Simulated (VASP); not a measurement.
Calculation: optB88-vdW, VASP's PBE PAW potentials (set 64) (plane waves; VASP).

VASP ran on this input.

INCAR:
```
SYSTEM = Er
PREC = Accurate
ENCUT = 520
EDIFF = 1E-6
NELM = 100
ALGO = Normal
LREAL = .FALSE.
LASPH = .TRUE.
ISMEAR = 1
SIGMA = 0.1
GGA = BO
PARAM1 = 0.1833333333
PARAM2 = 0.22
LUSE_VDW = .TRUE.
AGGAC = 0.0
LMAXMIX = 6
LWAVE = .FALSE.
LCHARG = .FALSE.
IBRION = 2
ISIF = 3
NSW = 60
EDIFFG = -0.01
```

### POSCAR
```
Er
1.0
  1.7761770095  -3.0764283891   0.0000000000
  1.7761770095   3.0764283891   0.0000000000
  0.0000000000   0.0000000000   5.4607426463
Er
2
direct
  0.3333330000   0.6666670000   0.2500000000
  0.6666670000   0.3333330000   0.7500000000
```

**KPOINTS**
```
Automatic mesh
0
Gamma
11 11 6
0 0 0
```

POTCAR, in this order: Er_3 (PBE.64 set). Program: vasp_std.

What VASP printed:

OSZICAR:
```
       N       E                     dE             d eps       ncg     rms          rms(c)
DAV:   1     0.526708466647E+02    0.52671E+02   -0.87825E+03  2780   0.138E+03
DAV:   2    -0.979514939757E+00   -0.53650E+02   -0.52318E+02  2791   0.547E+02
DAV:   3    -0.348683986786E+01   -0.25073E+01   -0.23595E+01  2974   0.621E+01
DAV:   4    -0.359656170612E+01   -0.10972E+00   -0.10706E+00  2971   0.109E+01
DAV:   5    -0.360075300698E+01   -0.41913E-02   -0.41820E-02  2829   0.221E+00    0.245E+01
DAV:   6    -0.362090052433E+01   -0.20148E-01   -0.23078E-02  2816   0.293E+00    0.146E+01
DAV:   7    -0.364160470461E+01   -0.20704E-01   -0.45222E-02  2701   0.415E+00    0.361E-01
DAV:   8    -0.364207222057E+01   -0.46752E-03   -0.28350E-03  2761   0.820E-01    0.759E-02
DAV:   9    -0.364215682099E+01   -0.84600E-04   -0.18682E-04  2797   0.142E-01    0.322E-02
DAV:  10    -0.364216612024E+01   -0.92993E-05   -0.34861E-05  2803   0.685E-02    0.492E-02
DAV:  11    -0.364216787890E+01   -0.17587E-05   -0.40777E-06  2297   0.186E-02    0.266E-03
DAV:  12    -0.364216819864E+01   -0.31974E-06   -0.21418E-07  1417   0.848E-03
   1 F= -.36421682E+01 E0= -.36437420E+01  d E =-.364217E+01
```

**OUTCAR**
```
------------------------ aborting loop because EDIFF is reached ----------------------------------------
  FORCE on cell =-STRESS in cart. coord.  units (eV):
  Direction    XX          YY          ZZ          XY          YZ          ZX
  --------------------------------------------------------------------------------------
  Total       -0.0131495     -0.0131495      0.0067677      0.0000000     -0.0000000      0.0000000
  in kB       -0.3530253     -0.3530252      0.1816926      0.0000000     -0.0000000      0.0000000
  external PRESSURE =      -0.1747860 kB  Pullay stress =       0.0000000 kB
  volume of cell :       59.68
      direct lattice vectors                 reciprocal lattice vectors
     1.776177010 -3.076428389  0.000000000     0.281503475 -0.162526130  0.000000000
     1.776177010  3.076428389  0.000000000     0.281503475  0.162526130  0.000000000
     0.000000000  0.000000000  5.460742646     0.000000000  0.000000000  0.183125275
 POSITION                                       TOTAL-FORCE (eV/Angst)
 -----------------------------------------------------------------------------------
      1.77618      1.02548      1.36519         0.000000      0.000000      0.000000
      1.77618     -1.02548      4.09556        -0.000000     -0.000000      0.000000
 -----------------------------------------------------------------------------------
    total drift:                               -0.000002      0.000086     -0.000012
  FREE ENERGIE OF THE ION-ELECTRON SYSTEM (eV)
  ---------------------------------------------------
  free  energy   TOTEN  =        -3.6421681986 eV

  energy  without entropy=       -3.6468894645  energy(sigma->0) =       -3.64374195

 reached required accuracy - stopping structural energy minimisation
```
(Selected blocks of OUTCAR.)

File OUTCAR:
```
 val. band max:        2.9858894929   @ k =   0.3636   0.0909   0.1667

 cond. band min:       3.0564890911   @ k =   0.2727   0.0909   0.0000


 Fermi energy:         3.0462254911

 k-point     1 :       0.0000    0.0000    0.0000
  band No.  band energies     occupation
      1     -22.0018      2.00000
      2     -21.4535      2.00000
      3     -21.4535      2.00000
      4     -21.3367      2.00000
      5     -21.3367      2.00000
      6     -21.2745      2.00000
      7      -2.4804      2.00000
      8       0.7608      2.00000
      9       4.3689     -0.00000
     10       4.9179     -0.00000
     11       4.9180     -0.00000
     12       5.5012      0.00000
     13       5.7037      0.00000

 k-point     2 :       0.0909    0.0000    0.0000
  band No.  band energies     occupation
      1     -21.9847      2.00000
      2     -21.4858      2.00000
      3     -21.4650      2.00000
      4     -21.3713      2.00000
      5     -21.3404      2.00000
      6     -21.2835      2.00000
      7      -2.2802      2.00000
      8       0.9532      2.00000
      9       4.1258     -0.00000
     10       4.4704     -0.00000
     11       5.1087      0.00000
     12       5.4577      0.00000
     13       5.8570      0.00000

 k-point     3 :       0.1818    0.0000    0.0000
  band No.  band energies     occupation
      1     -21.9359      2.00000
      2     -21.5728      2.00000
      3     -21.4949      2.00000
      4     -21.4615      2.00000
      5     -21.3516      2.00000
      6     -21.3105      2.00000
      7      -1.7112      2.00000
      8       1.4546      2.00000
      9       3.5438     -0.00000
     10       3.7899     -0.00000
     11       4.9670     -0.00000
     12       5.4498      0.00000
     13       5.5578      0.00000

 k-point     4 :       0.2727    0.0000    0.0000
  band No.  band energies     occupation
      1     -21.8635      2.00000
      2     -21.6876      2.00000
      3     -21.5738      2.00000
...
```

The 4f electrons are frozen in the core of the lanthanide potential, so the 4f levels and their magnetism are missing. Er is a metal: the "val. band max" and "cond. band min" printed above are only the mesh levels next to the Fermi energy, not the edges of a gap.

The compound is Er in the hcp structure. It was relaxed first. The start is the result of an earlier pass.
